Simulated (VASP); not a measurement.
Here is the system:

```
CELL_PARAMETERS angstrom
      1.54592    -2.67762     0.00000
      1.54592     2.67762     0.00000
      0.00000     0.00000     4.95145
ATOMIC_POSITIONS crystal
  Al 0.66667 0.33333 0.50007
  Al 0.33333 0.66667 0.00007
  N  0.66667 0.33333 0.88193
  N  0.33333 0.66667 0.38193
```

Computed with LDA (Ceperley-Alder, Perdew-Zunger), VASP's LDA PAW potentials (set 64) (plane waves; VASP). Settings: 600 eV cut-off, 12×12×6 Γ-centred mesh, Gaussian smearing of 0.050 eV, potentials Al N.

Each row applies one change to this cell, which was relaxed at other settings and keeps the small stress of the first row; at a fixed cut-off the stress holds a Pulay part, so it need not integrate to ΔE exactly. Stress is in GPa, positive when the cell is compressed; gaps are those on the k-mesh, and 0.00 means metallic.

| change | ΔE (meV/atom) | σxx | σyy | σzz | largest shear component, with its sign (GPa) | gap (eV) |
|---|---|---|---|---|---|---|
| none | 0.0 | -0.17 | -0.17 | -0.32 | 0.00 | 4.39 |
| uniaxial strain of +0.5 % along z with the ions relaxed | 0.3 | -0.72 | -0.72 | -2.17 | 0.00 | 4.38 |
| uniaxial strain of -0.5 % along z with the ions relaxed | 0.3 | 0.40 | 0.40 | 1.54 | 0.00 | 4.41 |
| uniaxial strain of +1.0 % along z with the ions relaxed | 1.3 | -1.24 | -1.24 | -4.03 | 0.00 | 4.36 |
| uniaxial strain of -1.0 % along z with the ions relaxed | 1.1 | 1.00 | 1.00 | 3.38 | 0.00 | 4.43 |
| uniaxial strain of +1.5 % along z with the ions relaxed | 2.8 | -1.73 | -1.73 | -5.89 | 0.00 | 4.34 |
| uniaxial strain of -1.5 % along z with the ions relaxed | [?] | [?] | [?] | [?] | [?] | [?] |
| uniaxial strain of +2.0 % along z with the ions relaxed | 4.9 | -2.19 | -2.19 | -7.74 | 0.00 | 4.31 |
| uniaxial strain of -2.0 % along z with the ions relaxed | 4.5 | 2.31 | 2.31 | 7.03 | 0.00 | 4.45 |
| uniaxial strain of +2.5 % along z with the ions relaxed | 7.7 | -2.62 | -2.62 | -9.58 | 0.00 | 4.29 |
| uniaxial strain of -2.5 % along z with the ions relaxed | 7.1 | 3.03 | 3.03 | 8.82 | 0.00 | 4.46 |
| uniaxial strain of +3.0 % along z with the ions relaxed | [?] | [?] | [?] | [?] | [?] | [?] |
| uniaxial strain of -3.0 % along z with the ions relaxed | 10.3 | 3.77 | 3.77 | 10.58 | 0.00 | 4.47 |

What belongs in the gaps?

- uniaxial strain of -1.5 % along z with the ions relaxed, ΔE (meV/atom): 2.5
- uniaxial strain of -1.5 % along z with the ions relaxed, σxx: 1.64
- uniaxial strain of -1.5 % along z with the ions relaxed, σyy: 1.64
- uniaxial strain of -1.5 % along z with the ions relaxed, σzz: 5.22
- uniaxial strain of -1.5 % along z with the ions relaxed, largest shear component, with its sign (GPa): 0.00
- uniaxial strain of -1.5 % along z with the ions relaxed, gap (eV): 4.44
- uniaxial strain of +3.0 % along z with the ions relaxed, ΔE (meV/atom): 11.0
- uniaxial strain of +3.0 % along z with the ions relaxed, σxx: -3.03
- uniaxial strain of +3.0 % along z with the ions relaxed, σyy: -3.03
- uniaxial strain of +3.0 % along z with the ions relaxed, σzz: -11.41
- uniaxial strain of +3.0 % along z with the ions relaxed, largest shear component, with its sign (GPa): 0.00
- uniaxial strain of +3.0 % along z with the ions relaxed, gap (eV): 4.22

Failed runs are left out, and for metals the shear rows, which the mesh's noise covers.

The compound is AlN in the wurtzite structure.
